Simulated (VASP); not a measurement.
OSZICAR of a VASP run on I:

OSZICAR:
```
...
  44 F= -.15046686E+02 E0= -.15046686E+02  d E =-.223981E+00
       N       E                     dE             d eps       ncg     rms          rms(c)
DAV:   1    -0.952045132858E+00   -0.28335E+00   -0.75285E+00  2044   0.126E+01    0.310E+00
DAV:   2    -0.882489091457E+00    0.69556E-01   -0.75052E-02  2034   0.136E+00    0.154E+00
DAV:   3    -0.862458135120E+00    0.20031E-01   -0.19743E-02  2098   0.669E-01    0.746E-01
DAV:   4    -0.858361601297E+00    0.40965E-02   -0.10771E-02  2078   0.491E-01    0.298E-01
DAV:   5    -0.860748068048E+00   -0.23865E-02   -0.16988E-03  2028   0.187E-01    0.682E-02
DAV:   6    -0.862219921852E+00   -0.14719E-02   -0.19473E-04  2498   0.482E-02    0.547E-02
DAV:   7    -0.862804936808E+00   -0.58501E-03   -0.30873E-05  2128   0.179E-02    0.371E-02
DAV:   8    -0.864281191746E+00   -0.14763E-02   -0.33392E-04  2042   0.601E-02    0.318E-02
DAV:   9    -0.864455056025E+00   -0.17386E-03   -0.13819E-05  2586   0.116E-02    0.156E-02
DAV:  10    -0.864680264784E+00   -0.22521E-03   -0.19619E-05  2032   0.154E-02    0.817E-03
DAV:  11    -0.864769238936E+00   -0.88974E-04   -0.94711E-06  2440   0.106E-02    0.949E-03
DAV:  12    -0.864788904616E+00   -0.19666E-04   -0.12987E-06  1660   0.447E-03    0.135E-03
DAV:  13    -0.864794004462E+00   -0.50998E-05   -0.58428E-07  1216   0.297E-03    0.486E-03
DAV:  14    -0.864794493803E+00   -0.48934E-06   -0.99644E-08  1262   0.112E-03
  45 F= -.15319398E+02 E0= -.15319398E+02  d E =-.496692E+00
       N       E                     dE             d eps       ncg     rms          rms(c)
DAV:   1    -0.141714565328E+01   -0.55235E+00   -0.30437E+01  2048   0.254E+01    0.637E+00
DAV:   2    -0.116388774717E+01    0.25326E+00   -0.30488E-01  2044   0.271E+00    0.309E+00
DAV:   3    -0.107854552871E+01    0.85342E-01   -0.68718E-02  2106   0.126E+00    0.153E+00
DAV:   4    -0.105779648228E+01    0.20749E-01   -0.49444E-02  2080   0.108E+00    0.506E-01
DAV:   5    -0.106549139939E+01   -0.76949E-02   -0.56670E-03  2026   0.340E-01    0.166E-01
DAV:   6    -0.106874501477E+01   -0.32536E-02   -0.39286E-04  2538   0.764E-02    0.125E-01
DAV:   7    -0.107345671881E+01   -0.47117E-02   -0.75646E-04  2136   0.967E-02    0.517E-02
DAV:   8    -0.107899850214E+01   -0.55418E-02   -0.19107E-03  2452   0.146E-01    0.850E-02
DAV:   9    -0.108001008166E+01   -0.10116E-02   -0.12538E-04  2566   0.371E-02    0.156E-02
DAV:  10    -0.108062821102E+01   -0.61813E-03   -0.93264E-05  2048   0.312E-02    0.335E-02
DAV:  11    -0.108075876370E+01   -0.13055E-03   -0.11611E-05  2562   0.113E-02    0.220E-02
DAV:  12    -0.108083849817E+01   -0.79734E-04   -0.76759E-06  2026   0.101E-02    0.606E-03
DAV:  13    -0.108085410505E+01   -0.15607E-04   -0.16266E-06  1986   0.443E-03    0.116E-02
DAV:  14    -0.108085728072E+01   -0.31757E-05   -0.34875E-07  1218   0.232E-03    0.192E-03
DAV:  15    -0.108085836945E+01   -0.10887E-05   -0.17748E-07  1224   0.157E-03    0.484E-03
DAV:  16    -0.108085889988E+01   -0.53042E-06   -0.50688E-08  1214   0.937E-04
  46 F= -.15633716E+02 E0= -.15633716E+02  d E =-.811010E+00
       N       E                     dE             d eps       ncg     rms          rms(c)
DAV:   1    -0.210253255727E+01   -0.10217E+01   -0.12787E+02  2056   0.524E+01    0.140E+01
DAV:   2    -0.120328869960E+01    0.89924E+00   -0.14573E+00  2046   0.574E+00    0.617E+00
DAV:   3    -0.837105469499E+00    0.36618E+00   -0.24781E-01  2374   0.250E+00    0.308E+00
DAV:   4    -0.733258848652E+00    0.10385E+00   -0.24057E-01  2096   0.240E+00    0.635E-01
DAV:   5    -0.751409613472E+00   -0.18151E-01   -0.12106E-02  2032   0.481E-01    0.351E-01
DAV:   6    -0.757708101434E+00   -0.62985E-02   -0.64753E-04  2552   0.105E-01    0.231E-01
DAV:   7    -0.778791348480E+00   -0.21083E-01   -0.66926E-03  2048   0.331E-01    0.109E-01
DAV:   8    -0.787680283462E+00   -0.88889E-02   -0.22315E-03  2538   0.180E-01    0.128E-01
DAV:   9    -0.795207009992E+00   -0.75267E-02   -0.21213E-03  2508   0.157E-01    0.338E-02
DAV:  10    -0.797264128284E+00   -0.20571E-02   -0.50984E-04  2536   0.714E-02    0.515E-02
DAV:  11    -0.797597982234E+00   -0.33385E-03   -0.30760E-05  2564   0.192E-02    0.337E-02
DAV:  12    -0.797852691053E+00   -0.25471E-03   -0.39898E-05  2056   0.228E-02    0.295E-02
DAV:  13    -0.797871744417E+00   -0.19053E-04   -0.14934E-06  2132   0.471E-03    0.230E-02
DAV:  14    -0.797887036818E+00   -0.15292E-04   -0.11535E-06  1640   0.463E-03    0.934E-03
DAV:  15    -0.797896661151E+00   -0.96243E-05   -0.12814E-06  1650   0.431E-03    0.176E-02
DAV:  16    -0.797897788859E+00   -0.11277E-05   -0.10057E-07  1288   0.161E-03    0.161E-03
DAV:  17    -0.797899108213E+00   -0.13194E-05   -0.17636E-07  1748   0.158E-03    0.759E-03
DAV:  18    -0.797899372536E+00   -0.26432E-06   -0.31472E-08  1238   0.738E-04
  47 F= -.15315178E+02 E0= -.15315178E+02  d E =-.492473E+00
       N       E                     dE             d eps       ncg     rms          rms(c)
DAV:   1    -0.186960292628E+01   -0.10717E+01   -0.62841E+01  2044   0.364E+01    0.939E+00
DAV:   2    -0.129510555293E+01    0.57450E+00   -0.76802E-01  2040   0.408E+00    0.464E+00
DAV:   3    -0.110513359738E+01    0.18997E+00   -0.15883E-01  2192   0.188E+00    0.229E+00
DAV:   4    -0.105714226022E+01    0.47991E-01   -0.10972E-01  2082   0.159E+00    0.587E-01
DAV:   5    -0.106720391963E+01   -0.10062E-01   -0.10601E-02  2472   0.459E-01    0.330E-01
DAV:   6    -0.107356542092E+01   -0.63615E-02   -0.62971E-04  2052   0.980E-02    0.224E-01
DAV:   7    -0.108840748980E+01   -0.14842E-01   -0.42278E-03  2098   0.232E-01    0.970E-02
DAV:   8    -0.109333430986E+01   -0.49268E-02   -0.10069E-03  2532   0.113E-01    0.141E-01
DAV:   9    -0.109524590139E+01   -0.19116E-02   -0.20357E-04  2108   0.497E-02    0.495E-02
DAV:  10    -0.109662055057E+01   -0.13746E-02   -0.26484E-04  2172   0.571E-02    0.656E-02
DAV:  11    -0.109671683091E+01   -0.96280E-04   -0.76825E-06  2600   0.109E-02    0.346E-02
DAV:  12    -0.109691782863E+01   -0.20100E-03   -0.11603E-05  2160   0.126E-02    0.921E-03
DAV:  13    -0.109720782282E+01   -0.28999E-03   -0.44017E-05  2070   0.233E-02    0.255E-02
DAV:  14    -0.109723626163E+01   -0.28439E-04   -0.27846E-06  2144   0.588E-03    0.703E-03
DAV:  15    -0.109724533152E+01   -0.90699E-05   -0.74851E-07  1826   0.317E-03    0.815E-03
DAV:  16    -0.109724723738E+01   -0.19059E-05   -0.11759E-07  1242   0.126E-03    0.430E-03
DAV:  17    -0.109724908130E+01   -0.18439E-05   -0.30487E-07  1648   0.190E-03    0.944E-04
DAV:  18    -0.109724927079E+01   -0.18950E-06   -0.17100E-08  1250   0.523E-04
  48 F= -.15672900E+02 E0= -.15672900E+02  d E =-.850194E+00
       N       E                     dE             d eps       ncg     rms          rms(c)
DAV:   1    -0.833805208543E+00    0.26344E+00   -0.57178E+00  2022   0.106E+01    0.354E+00
DAV:   2    -0.702187901986E+00    0.13162E+00   -0.13537E-01  2022   0.178E+00    0.247E+00
DAV:   3    -0.663593178770E+00    0.38595E-01   -0.96278E-02  2108   0.120E+00    0.167E+00
DAV:   4    -0.663873309003E+00   -0.28013E-03   -0.17760E-02  2510   0.523E-01    0.722E-01
DAV:   5    -0.664645150965E+00   -0.77184E-03   -0.83121E-04  2034   0.122E-01    0.126E-01
DAV:   6    -0.665162369419E+00   -0.51722E-03   -0.11299E-04  2068   0.452E-02    0.317E-02
DAV:   7    -0.665494995091E+00   -0.33263E-03   -0.18554E-05  2524   0.155E-02    0.215E-02
DAV:   8    -0.666289392999E+00   -0.79440E-03   -0.11362E-04  2164   0.388E-02    0.150E-02
DAV:   9    -0.666400774159E+00   -0.11138E-03   -0.46434E-06  2588   0.762E-03    0.810E-03
DAV:  10    -0.666623075215E+00   -0.22230E-03   -0.28004E-05  2058   0.190E-02    0.348E-03
DAV:  11    -0.666657853166E+00   -0.34778E-04   -0.28859E-06  2352   0.599E-03    0.237E-03
DAV:  12    -0.666680564983E+00   -0.22712E-04   -0.17420E-06  1704   0.483E-03    0.189E-03
DAV:  13    -0.666685794903E+00   -0.52299E-05   -0.10240E-06  1814   0.366E-03    0.759E-04
DAV:  14    -0.666687111680E+00   -0.13168E-05   -0.16540E-07  1192   0.159E-03    0.675E-04
DAV:  15    -0.666687256326E+00   -0.14465E-06   -0.24599E-08  1230   0.565E-04
  49 F= -.15812738E+02 E0= -.15812738E+02  d E =-.139839E+00
       N       E                     dE             d eps       ncg     rms          rms(c)
DAV:   1    -0.208294179359E+00    0.45839E+00   -0.10585E+01  2022   0.143E+01    0.530E+00
DAV:   2     0.252016266506E-01    0.23350E+00   -0.23217E-01  2018   0.235E+00    0.362E+00
DAV:   3     0.999863321715E-01    0.74785E-01   -0.20144E-01  2106   0.176E+00    0.221E+00
DAV:   4     0.100247863010E+00    0.26153E-03   -0.28930E-02  2528   0.670E-01    0.103E+00
DAV:   5     0.982836110081E-01   -0.19643E-02   -0.58892E-03  2036   0.307E-01    0.175E-01
DAV:   6     0.977733355751E-01   -0.51028E-03   -0.61126E-04  2056   0.103E-01    0.398E-02
DAV:   7     0.970166136533E-01   -0.75672E-03   -0.64997E-05  2074   0.289E-02    0.288E-02
DAV:   8     0.954469011333E-01   -0.15697E-02   -0.30487E-04  2058   0.620E-02    0.170E-02
DAV:   9     0.952405499695E-01   -0.20635E-03   -0.10918E-05  2586   0.123E-02    0.104E-02
DAV:  10     0.951548215701E-01   -0.85728E-04   -0.16391E-06  1850   0.514E-03    0.559E-03
DAV:  11     0.948797459489E-01   -0.27508E-03   -0.42423E-05  2060   0.232E-02    0.276E-03
DAV:  12     0.948301286037E-01   -0.49617E-04   -0.32947E-06  2478   0.648E-03    0.241E-03
DAV:  13     0.948027443512E-01   -0.27384E-04   -0.33996E-06  2020   0.694E-03    0.161E-03
DAV:  14     0.948009700908E-01   -0.17743E-05   -0.14095E-07  1248   0.151E-03    0.136E-03
DAV:  15     0.947998888435E-01   -0.10812E-05   -0.59312E-08  1168   0.918E-04    0.458E-04
DAV:  16     0.947989280569E-01   -0.96079E-06   -0.15467E-07  1538   0.137E-03
  50 F= -.15866397E+02 E0= -.15866397E+02  d E =-.193497E+00
```

Task: Which electronic solver shows in the log?

Result: It is blocked Davidson (ALGO = Normal, or the opening steps of other solvers). The INCAR had ALGO = Normal.

Task: Can the final energy be trusted as converged?

Result: Convergence was not reached. It stopped with EDIFF = 1E-6, NELM = 100, NSW = 50 and EDIFFG = -0.01 after 50 ionic steps (PBE GGA, plane waves, VASP's PBE PAW potentials (set 64)). The run did not end as a converged relaxation. The INCAR also set PSTRESS = -20 (kbar), a tensile load that pulled the crystal apart: the cell grew from 170 to 1279 Å^3. F in the log includes the pressure–volume term, so it differs from the electronic energy E above it. Energy and stress use the plane-wave basis of the starting cell.

The run started from a bulk iodine crystal (Cmce prototype) with displaced atoms.
